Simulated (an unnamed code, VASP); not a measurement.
# Cross-check of P (blue phosphorene monolayer) between VASP and the unnamed code

Aim: how closely do two programs agree when they are given the same cell, functional and k mesh? The structure shown is the end of the unnamed-code relaxation below.

Program: the unnamed code. Level of theory: plane waves, with VASP 6.6.1 beside it; PBE with D3(BJ). Results are calculated unless marked as measured.

**1. Set-up**

The cell holds 2 atoms: 2 P. Cell: a = 3.254 Å, b = 3.254 Å, c = 33.440 Å, α = 90.0°, β = 90.0°, γ = 120.0°. Vacuum lies along c.

**2. The unnamed code: relaxation, PBE with D3(BJ)**

The unnamed code runs on its PAW soft_1 files.

This run makes the geometry at which the two programs are then compared.

Contents of input.yaml:

```yaml
crystal:
  lattice:
    - [3.28, 0.0, 0.0]
    - [-1.64, 2.8405633244, 0.0]
    - [0.0, 0.0, 33.4399999991]
  atoms:
    - { symbol: P, position: [0.6666666667, 0.3333333333, 0.4814593302] }
    - { symbol: P, position: [0.3333333333, 0.6666666667, 0.5185406698] }
  periodic: [true, true, false]
kpoints:
  mp_grid: { grid: [12, 12, 1] }
hamiltonian:
  xc: pbe
  dispersion: d3bj
  pseudopotentials: { kind: paw, paw: { folder: soft_1 } }
scf:
  occupations: { method: fermi_dirac, width: 0.05 }
  convergence: { dr2_threshold: 1.0e-09 }
relax:
  f_tol: 0.004
  max_steps: 90
  cell: {}
output:
  write_potential: true
  write_density: true
  volumetric_format: npy
```

Started as:

```console
$ dft run input.yaml --threads 2 --pin off --max-ram 3072MiB --backend cpu --events-out ev --progress --plain --runs-dir out
```

Numbers of over 12 decimals in the logs are rounded to 6 here.

Log:

```text
Warning: relax.cell: scf.convergence.dr2_threshold = 1e-9 eV is looser than the 1.58305999271e-10 eV advised for a relaxation that steers and ends on the stress (1e-10 eV for each atom of the cell: 2, times the square of relax.cell.stress_2d_tol = 0.05 N/m over 11.2 Å (the atoms' height at the walk's start and 5 Å past either face), 4.448e-2 GPa, over a crystal's default 0.05). What an SCF threshold leaves in a stress goes as its square root, and in the free energy as the threshold itself, and one threshold admits the most on a small cell: [figures from the program's tests cut] Set scf.convergence.dr2_threshold to 1.58305999271e-10 eV or tighter. [rest of the remark cut]
Engine: dft, aarch64-unknown-linux-gnu
Pseudopotentials: kind: paw
Pseudopotential: P, paw, valence charge 5, recommended cutoff 420 eV (normal), soft_1/P.paw
Functional definition: PBE
  parameter kappa = 0.804
  parameter beta = 0.066725
  exchange = pbe_x(kappa = kappa, mu = beta*pi^2/3)
  correlation = pbe_c(beta = beta)
Crystal: 2 atoms, lattice volume = 311.562 Å³
Basis set: ecut = 420 eV, 6231 PW (Γ), exchange–correlation on 48×48×450 points (8 copies of the dense FFT grid, shifted against one another)
Bands: 9, of which v1, the nominal top of the filled ones, is band 5 counted from 1 (4 counted from 0)
Symmetry: 12 space group operations
Space group: P-3m1 (ITA 164), of the structure as read, at distance tolerance 6.8e-5 Å
k-points: 19 of 144
Non-local potential: P, projectors of the file, l = 0: 2, l = 1: 2, l = 2: 1
PAW form: soft (Blöchl's): semilocal exchange-correlation on the pseudo side does not see the compensation charge
PAW one-centre angular grid: P, 110 points (default); XC on 64 Gauss nodes
Initial density: superposition of atomic densities (neutral atoms: chi_scale 0, normalization atom)
Initial wavefunctions: pseudopotential atomic-orbital guess
Functional: x = pbe(κ = 0.804, μ = 0.219515), c = pbe(β = 0.066725)
SCF iter   1: F=—  HF=-1511.843551 eV  |F-HF|=—  |Δ(HF+E_count)|=         —  Δρ=1.36e-2  dr2=4.30e-1  ethr=3.10e-3  ⟨swp⟩=14.8  Hψ=2778  notcnv=0
preconditioner: auto → none  [insulator: Δε(μ)=1.965 eV  Ē_g=10.143 eV  σ=0.050 eV  W_gap=1.00  n_scr=16 (ndim 8)  ℏωp=6.7 eV  f_vac=0.809  D(μ)=0.00/eV (n_scr^D=0)  ε∞_Penn≈1.4]
SCF iter   2: F=—  HF=-1511.753292 eV  |F-HF|=—  |Δ(HF+E_count)|=   9.03e-2  Δρ=6.30e-3  dr2=7.95e-2  ethr=3.10e-3  ⟨swp⟩=2.2  Hψ=387  notcnv=0
SCF iter   3: F=—  HF=-1511.743307 eV  |F-HF|=—  |Δ(HF+E_count)|=   9.99e-3  Δρ=6.99e-4  dr2=1.35e-3  ethr=7.95e-4  ⟨swp⟩=3.4  Hψ=351  notcnv=0
SCF iter   4: F=—  HF=-1511.742665 eV  |F-HF|=—  |Δ(HF+E_count)|=   6.42e-4  Δρ=2.41e-4  dr2=2.32e-4  ethr=1.35e-5  ⟨swp⟩=3.6  Hψ=432  notcnv=0
SCF iter   5: F=—  HF=-1511.742588 eV  |F-HF|=—  |Δ(HF+E_count)|=   7.71e-5  Δρ=5.73e-5  dr2=1.28e-5  ethr=2.32e-6  ⟨swp⟩=2.8  Hψ=290  notcnv=0
SCF iter   6: F=—  HF=-1511.742584 eV  |F-HF|=—  |Δ(HF+E_count)|=   3.97e-6  Δρ=1.09e-5  dr2=5.24e-7  ethr=1.28e-7  ⟨swp⟩=2.7  Hψ=296  notcnv=0
SCF iter   7: F=—  HF=-1511.742559 eV  |F-HF|=—  |Δ(HF+E_count)|=   2.56e-5  Δρ=1.29e-6  dr2=5.64e-9  ethr=5.24e-9  ⟨swp⟩=3.2  Hψ=330  notcnv=0
SCF iter   8: F=-1511.742559 eV  HF=-1511.742559 eV  |F-HF|=3.16e-11  |Δ(HF+E_count)|=   2.57e-9  Δρ=1.35e-7  dr2=9.24e-11  ethr=1.00e-11  ⟨swp⟩=13.8  Hψ=1365  notcnv=0
SCF 1 converged in 8 iterations: F = -1511.742559 eV  dr2 = 9.24e-11
  greatest PAW one-centre occupation: 0.816 electrons in one spin orbital (limit 2), on the P atom at site 1 (counted from 0), in its partial waves of l = 0
relax step   1: F+E_penalty+E_count = -1511.74255869 eV  Δ(F+E_penalty+E_count) = +0.000e0 eV  max|allowed force component| = 1.738e-3 eV/Å  Δτ_max = 0.0000 Å  P = -0.700 N/m  Ω = 311.562 Å³  fix = [c, alpha, beta]  reactions: c +0.000 N/m  (8 SCF iters, accepted)
[...]
relax step   2: F+E_penalty+E_count = -1511.74505647 eV  Δ(F+E_penalty+E_count) = -2.498e-3 eV  max|allowed force component| = 1.457e-1 eV/Å  Δτ_max = 0.0067 Å  P = -0.268 N/m  Ω = 307.780 Å³  energy of the carried Pulay correction = +1.841e-5 eV  fix = [c, alpha, beta]  reactions: c -0.000 N/m  (6 SCF iters, accepted)
[...]
relax step   3: F+E_penalty+E_count = -1511.74304908 eV  Δ(F+E_penalty+E_count) = +2.007e-3 eV  max|allowed force component| = 2.673e-1 eV/Å  Δτ_max = 0.0102 Å  P = +0.527 N/m  Ω = 304.164 Å³  energy of the carried Pulay correction = +3.623e-5 eV  fix = [c, alpha, beta]  (6 SCF iters, rejected (line search))
[...]
relax step   4: F+E_penalty+E_count = -1511.74591637 eV  Δ(F+E_penalty+E_count) = -8.599e-4 eV  max|allowed force component| = 2.644e-3 eV/Å  Δτ_max = 0.0036 Å  P = -0.008 N/m  Ω = 306.580 Å³  energy of the carried Pulay correction = +2.430e-5 eV  fix = [c, alpha, beta]  reactions: c -0.000 N/m  (5 SCF iters, accepted)
[...]
relax step   5: F+E_penalty+E_count = -1511.74589591 eV  Δ(F+E_penalty+E_count) = +2.045e-5 eV  max|allowed force component| = 2.609e-3 eV/Å  Δτ_max = 0.0000 Å  P = -0.009 N/m  Ω = 306.580 Å³  fix = [c, alpha, beta]  reactions: c -0.000 N/m  stress off target by 8.93e-3 N/m on what of the cell is left free  SCF on the basis re-selected at this cell (its energy is not comparable with the rows above)  (3 SCF iters)
basis re-selected at this cell: Δ(F+E_penalty+E_count) = +2.045e-5 eV, ΔP = -0.001 N/m vs the last step (what re-selecting the basis moved, of the pressure what is left beyond the Pulay correction that the steps carried, after the strain that the cell walked since its last selection, with what the two solves' SCF thresholds leave and, on support functions, any second-order correction that the steps lacked; it is no m [...]
SCF converged after 3 iterations
Free energy (F): -1511.745896 eV
Harris-Foulkes:  -1511.745896 eV  (|F-HF|=9.58e-10)
Internal energy: -1511.745896 eV  (E = F + TS)
E sigma→0 (E₀):  -1511.745896 eV
Fermi energy:    -5.183175 eV
--- Per-component energies (eV) ---
  E_band       = -113.846461
  E_kinetic    = 135.711044
  E_local      = -7390.155078  (includes V_loc(G=0)·N_el)
  E_nonlocal   = 65.362502
  E_hartree    = 3605.615570
  E_xc         = -144.729476
  E_vxc        = -120.566167  (∫ρ·V_xc dr)
  E_paw        = -1116.336529  (= ΣΔE_a)
  E_vpaw       = -15.429211  (= ΣTr[D̂ρ^β])
  E_aug_tail   = -0.000001  (compensation charges beyond the density's cutoff)
  E_ewald      = 3333.213576
  E_disp       = -0.427504  (pairwise vdW)
  E_smearing   = -0.000000  (= −TS)
  E_closure    = -0.000000  (closes the sum)
  Σ components = -1511.745896   (vs F -1511.745896, Δ=0.00e0)
--- Forces (eV/Å), atoms counted from 1 ---
  atom   1  P      0.00000000    -0.00000000     0.00260921
  atom   2  P      0.00000000     0.00000000    -0.00260921
  max |Σ_I F_I| component: 3.70e-17 eV/Å
--- 2D stress c σ (N/m, compression-positive) ---
       -0.008932       0.000000      -0.000000
       -0.000000      -0.008932       0.000000
       -0.000000       0.000000      -0.000000
  P = ½ c Tr σ = -0.0089 N/m
--- Band table (eV; the first three rows and the last of 19) ---
  k-point 0: bands = ["-20.3955", "-12.6354", "-6.6413", "-6.1970", "-6.1970", "-2.1721", "-2.1684", "-2.1684", "-0.8362"]
  k-point 1: bands = ["-20.2815", "-12.5555", "-7.0978", "-6.5721", "-6.4538", "-2.4776", "-1.8427 (-1.8427°)", "-1.3288", "-0.6832"]
  k-point 2: bands = ["-19.9416", "-12.3578", "-8.7279", "-7.0055", "-6.3938", "-3.1674", "-1.1942 (-1.1942°)", "-0.4613", "-0.2415"]
  k-point 18: bands = ["-15.8166", "-15.8166", "-11.5748", "-7.9025", "-7.9025", "-4.0386", "-0.6157", "-0.6157", "2.1640"]
  ° read free of the cell's end (the report's vacuum.weakly_bound_levels)
--- Relaxed structure (4 steps of the walk, 3 accepted, 1 SCFs on fresh bases) ---
  F+E_penalty+E_count = -1511.74589591 eV   max|allowed force component| = 2.609e-3 eV/Å   (the final SCF, on the basis selected at the relaxed cell)
  cell:  # Å, volume = 306.5799 Å³
    - [3.253669, 0, 0]
    - [-1.626835, 2.817760, 0]
    - [0, 0, 33.4399999991]
  atoms:
    - { symbol: P, position: [0.666667, 0.333333, 0.481369] }
    - { symbol: P, position: [0.333333, 0.666667, 0.518631] }
```

It took 6.9 s on 2 threads of Arm Neoverse V2, shared host; peak memory 0.46 GiB.

**3. VASP: single point, PBE with D3(BJ)**

The same cell, functional, mesh and smearing now go to VASP, with its own data sets.

Lines of VASP's logs that name or quote its potential files are left out.

Contents of INCAR:

```
SYSTEM = P
PREC = Accurate
ENCUT = 400
EDIFF = 1E-06
NELM = 120
ISMEAR = -1
SIGMA = 0.05
LREAL = .FALSE.
ALGO = Normal
GGA = PE
IVDW = 12
NBANDS = 11
LORBIT = 11
LWAVE = .FALSE.
LCHARG = .FALSE.
ISIF = 2
LDIPOL = .TRUE.
IDIPOL = 3
DIPOL = 0.5 0.5 0.5
LVHAR = .TRUE.
LASPH = .TRUE.
GGA_COMPAT = .FALSE.
EFERMI = MIDGAP
NELMDL = -8
```

Contents of POSCAR:

```
P
1.0
    3.2536690426      0.0000000000      0.0000000000
   -1.6268345213      2.8177600464      0.0000000000
    0.0000000000      0.0000000000     33.4399999991
P
2
Direct
    0.6666666667      0.3333333333      0.4813690287
    0.3333333333      0.6666666667      0.5186309713
```

Contents of KPOINTS:

```
Automatic mesh
0
Gamma
12 12 1
0 0 0
```

Potentials, in the order of the species: P (PBE family, release 64).

Started as:

```console
$ mpirun -np 1 vasp_std
```

Log:

```text
[banner, memory and clock lines left out]
running    1 mpi-ranks, on    1 nodes
 distrk:  each k-point on    1 cores,    1 groups
 distr:  one band on    1 cores,    1 groups

 POSCAR found type information on POSCAR P
 POSCAR found :  1 types and       2 ions
 LDA part: xc-table for (Slater+PW92), standard interpolation
 POSCAR, INCAR and KPOINTS ok, starting setup
 FFT: planning ... GRIDC
 FFT: planning ... GRID_SOFT
 FFT: planning ... GRID
 WAVECAR not read
 entering main loop
       N       E                     dE             d eps       ncg     rms          rms(c)
DAV:   1     0.689761295431E+02    0.68976E+02   -0.25864E+03   418   0.480E+02
DAV:   2    -0.448326834036E+01   -0.73459E+02   -0.61063E+02   665   0.928E+01
DAV:   3    -0.107521308726E+02   -0.62689E+01   -0.62519E+01   604   0.404E+01
DAV:   4    -0.108315248507E+02   -0.79394E-01   -0.79181E-01   653   0.536E+00
DAV:   5    -0.108321943572E+02   -0.66951E-03   -0.66942E-03   617   0.452E-01
DAV:   6    -0.108322035762E+02   -0.92190E-05   -0.92191E-05   647   0.463E-02
DAV:   7    -0.108322037163E+02   -0.14012E-06   -0.14022E-06   638   0.496E-03
DAV:   8    -0.108322037210E+02   -0.46882E-08   -0.43943E-08   645   0.597E-04    0.708E+00
DAV:   9    -0.107602259836E+02    0.71978E-01   -0.51895E-02   544   0.114E+00    0.414E+00
DAV:  10    -0.107298286515E+02    0.30397E-01   -0.92241E-02   574   0.155E+00    0.252E-01
DAV:  11    -0.107299759246E+02   -0.14727E-03   -0.49638E-03   511   0.480E-01    0.973E-02
DAV:  12    -0.107299719014E+02    0.40232E-05   -0.22405E-04   649   0.952E-02    0.652E-02
DAV:  13    -0.107299665133E+02    0.53881E-05   -0.14071E-04   537   0.600E-02    0.134E-02
DAV:  14    -0.107299791752E+02   -0.12662E-04   -0.89806E-06   636   0.190E-02    0.141E-02
DAV:  15    -0.107300693127E+02   -0.90137E-04   -0.30829E-05   498   0.206E-02    0.272E-02
DAV:  16    -0.107300871151E+02   -0.17802E-04   -0.36670E-06   608   0.829E-03    0.138E-02
DAV:  17    -0.107301342827E+02   -0.47168E-04   -0.35583E-06   518   0.731E-03    0.111E-02
DAV:  18    -0.107301518973E+02   -0.17615E-04   -0.10563E-06   551   0.316E-03    0.663E-03
DAV:  19    -0.107301751324E+02   -0.23235E-04   -0.43797E-07   543   0.215E-03    0.466E-03
DAV:  20    -0.107301820240E+02   -0.68916E-05   -0.90983E-08   547   0.104E-03    0.384E-03
DAV:  21    -0.107301859086E+02   -0.38846E-05   -0.10933E-07   549   0.118E-03    0.127E-03
DAV:  22    -0.107301867103E+02   -0.80178E-06   -0.72129E-09   490   0.423E-04
   1 F= -.11157731E+02 E0= -.11157731E+02  d E =-.641009E-09
```

Parts of OUTCAR (step 3):

```text
ion  position               nearest neighbor table
   1  0.667  0.333  0.481-   2 2.25   2 2.25   2 2.25
   2  0.333  0.667  0.519-   1 2.25   1 2.25   1 2.25

  LATTYP: Found a hexagonal cell.
 ALAT       =     3.2536690426
 C/A-ratio  =    10.2776279828

 Subroutine GETGRP returns: Found 12 space group operations
 (whereof 12 operations were pure point group operations)

The static configuration has the point symmetry D_3d.

 Found     19 irreducible k-points:

   k-points           NKPTS =     19   k-points in BZ     NKDIM =     19   number of bands    NBANDS=     11

   dimension x,y,z NGX =    24 NGY =   24 NGZ =  224
   dimension x,y,z NGXF=    48 NGYF=   48 NGZF=  448

   ENCUT  =  400.0 eV  29.40 Ry    5.42 a.u.   5.31  5.31 54.53*2*pi/ulx,y,z

   NELECT =      10.0000    total number of electrons

 k-points in reciprocal lattice and weights: Automatic mesh
   0.00000000  0.00000000  0.00000000       0.007
   0.08333333  0.00000000  0.00000000       0.042
   0.16666667  0.00000000  0.00000000       0.042
   0.25000000  0.00000000  0.00000000       0.042
   0.33333333  0.00000000  0.00000000       0.042
   0.41666667  0.00000000  0.00000000       0.042
   0.50000000  0.00000000  0.00000000       0.021
   0.08333333  0.08333333  0.00000000       0.042
   0.16666667  0.08333333  0.00000000       0.083
[...]
0.33333333  0.25000000  0.00000000       0.083
   0.33333333  0.33333333  0.00000000       0.014

 dipolmoment           0.000000      0.000000     -0.000000 electrons x Angstroem

 average (electrostatic) potential at core
       1 -92.7870       2 -92.7870

 E-fermi :  -3.7512

 k-point     1 :       0.0000    0.0000    0.0000
  band No.  band energies     occupation
      1     -18.9383      2.00000
      2     -11.2312      2.00000
      3      -5.2263      2.00000
      4      -4.7475      2.00000
      5      -4.7475      2.00000
      6      -0.7222      0.00000
      7      -0.7222      0.00000
      8      -0.6841      0.00000
      9       0.5859      0.00000
     10       1.1501      0.00000
    ...

 k-point     2 :       0.0833    0.0000    0.0000
  band No.  band energies     occupation
      1     -18.8243      2.00000
      2     -11.1511      2.00000
      3      -5.6450      2.00000
      4      -5.1576      2.00000
      5      -5.0048      2.00000
      6      -1.0267      0.00000
      7      -0.3971      0.00000
      8       0.1446      0.00000
      9       0.7437      0.00000
     10       1.2673      0.00000
    ...

 k-point     3 :       0.1667    0.0000    0.0000
  band No.  band energies     occupation
      1     -18.4843      2.00000
      2     -10.9520      2.00000
      3      -7.2742      2.00000
      4      -5.5572      2.00000
      5      -4.9811      2.00000
      6      -1.7172      0.00000
      7       0.2485      0.00000
      8       0.9736      0.00000
      9       1.1975      0.00000
     10       1.7268      0.00000
    ...

 Edisp (eV)   -0.42754

  Total      -0.08338    -0.08338    -0.12245     0.00000     0.00000     0.00000
  in kB      -0.43574    -0.43574    -0.63991     0.00000     0.00000     0.00000
  external pressure =       -0.50 kB  Pullay stress =        0.00 kB

  energy-cutoff  :      400.00
  volume of cell :      306.58
      direct lattice vectors                 reciprocal lattice vectors
     3.253669043  0.000000000  0.000000000     0.307345334  0.177445912  0.000000000
    -1.626834521  2.817760046  0.000000000     0.000000000  0.354891823  0.000000000
     0.000000000  0.000000000 33.439999999     0.000000000  0.000000000  0.029904306

 POSITION                                       TOTAL-FORCE (eV/Angst)
 -----------------------------------------------------------------------------------
      1.62683      0.93925     16.09698        -0.000000      0.000000      0.095583
     -0.00000      1.87851     17.34302         0.000000     -0.000000     -0.095583
 -----------------------------------------------------------------------------------
    total drift:                                0.000000      0.000000     -0.000000

  FREE ENERGIE OF THE ION-ELECTRON SYSTEM (eV)
  ---------------------------------------------------
  free  energy   TOTEN  =       -11.1577305569 eV

  energy  without entropy=      -11.1577305563  energy(sigma->0) =      -11.15773056

 vacuum level on the upper side and lower side of the slab         1.409         1.409

 total charge
# of ion       s       p       d       tot
------------------------------------------
    1        1.096   1.360   0.000   2.456
    2        1.096   1.360   0.000   2.456
--------------------------------------------------
tot          2.192   2.721   0.000   4.912

[... 3 further parts left out ...]
```

**4. Comparison**

Known differences besides the potentials themselves: the unnamed code cuts the interaction across the vacuum, VASP repeats the sheet with a dipole correction (LDIPOL); the cutoff is 420 eV in the unnamed code and 400 eV in VASP. Total energies have different zeros and are not compared.

Compared:

```tsv
quantity	unnamed code	VASP	difference
gap on the k mesh (eV)	1.980	1.993	-0.013
```

Forces (eV/Å; atoms numbered as in POSCAR):

```tsv
atom	unnamed code x, y, z	VASP x, y, z
P1	0.000, 0.000, 0.003	0.000, 0.000, 0.096
P2	0.000, 0.000, -0.003	0.000, 0.000, -0.096
```

The forces differ by 54 meV/Å r.m.s., where the r.m.s. force is 0.002 eV/Å in the unnamed code and 0.055 eV/Å in VASP: the atoms lie near their places of rest in the unnamed code, so a percentage would say little (all taken over all components). A gap on the mesh is an upper bound, since the band edges may lie between its points. Where the cell holds vacuum, a pressure given here is an average over it and none of the material.

**5. Outcome**

```json
{
 "r.m.s. force difference (single point, PBE with D3(BJ))": "54 meV/Å"
}
```

In words: The r.m.s. force difference is 54 meV/Å (single point, PBE with D3(BJ)), beyond the 12 meV/Å picked in this series as the mark of a large difference. What causes the difference of the single point, PBE with D3(BJ) pair stays open here. How closely two codes agree says nothing of how well the functional describes the real material.

[Lines on the potential files, build, host, timing and source positions are cut from VASP's logs without a mark.]

[Logs are printed without paths, hosts, clocks, repeated set-up lines and the standing remarks that a program may print on its own settings, such as how far it seeks lower states.]

[Hosts, paths, dates, database ids (printed as entryN), source tags and the programs' standing remarks are cut or masked in the printed files.]

[VASP runs that did not converge can be left out without a line of their own.]
